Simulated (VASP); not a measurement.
Write the native input for VASP 6.6.1 that does the following.

* Task: single point
* Functional: PBE
* Potentials or basis: VASP PAW PBE potentials, release 64 (Pt, As, Mn_pv, Nb_sv, F)
* Cutoff: 520 eV
* k mesh: 5 × 5 × 2, shifted
* Occupations: fermi-dirac, width 0.0251 eV
* Spin: no spin polarisation
* Dipole correction: no
* Further INCAR settings: ALGO = Fast; EDIFF = 1e-06; NBANDS = 62

The structure of MnNbAsPt5F3 (an interface model) lies in POSCAR:

```
MnNbAsPt5F3
1.0
   -3.8925020000      0.0188650000      0.0150630000
   -0.0188650000      3.8712610000      0.0119870000
    0.0443520000     -0.0352960000    -11.4014010000
Pt As Mn Nb F
5 1 1 1 3
Direct
    0.5951770000      0.5080650000      0.9014030000
    0.0869090000      0.0758310000      0.9222180000
    0.5752670000      0.5225620000      0.6380590000
    0.0690830000      0.1114780000      0.6358470000
    0.0985050000      0.5709010000      0.4591810000
    0.0644190000      0.5620800000      0.7731670000
    0.5384340000      0.0395980000      0.4701470000
    0.1414120000      0.9341810000      0.1284660000
    0.1568730000      0.4236340000      0.1172760000
    0.5984090000      0.9108690000      0.1270930000
    0.1443430000      0.8632940000      0.2935960000
```

The cell was built by a generator and needn't be a form met in nature.

The input as run:

INCAR

```
  PREC = Accurate
  ENCUT = 520
  EDIFF = 1E-6
  ISMEAR = -1
  SIGMA = 0.0251
  LREAL = False
  LASPH = True
  NELM = 100
  ALGO = Fast
  ISIF = 2
  LWAVE = False
  LCHARG = False
  GGA = PE
  NBANDS = 62
```

KPOINTS

```
Automatic mesh
0
Gamma
  5 5 2
  0 0 0.5
```

Potentials or basis: VASP PAW PBE potentials, release 64 (Pt, As, Mn_pv, Nb_sv, F).

Launch:

```console
$ cat potpaw_PBE.64/Pt/POTCAR potpaw_PBE.64/As/POTCAR potpaw_PBE.64/Mn_pv/POTCAR potpaw_PBE.64/Nb_sv/POTCAR potpaw_PBE.64/F/POTCAR > POTCAR
$ mpirun -np 1 vasp_std > vasp.out
```

It gave:

* Pressure: 17.7 GPa
* Largest force: 5.828 eV/Å
* Band gap on the k mesh: none (metal or under the smearing width)

Caveat: so large a pressure means that the cell lies far from this level's equilibrium, or that cutoff or potentials fall short; the run has no spin polarisation; semilocal functionals often make such compounds metallic where correlation or magnetic order opens a gap, which also shifts bond lengths.

Wall time 13 min on 1 thread of Intel(R) Xeon(R) Platinum 8488C (Sapphire Rapids), with other jobs on the host, peak memory 0.44 GiB.
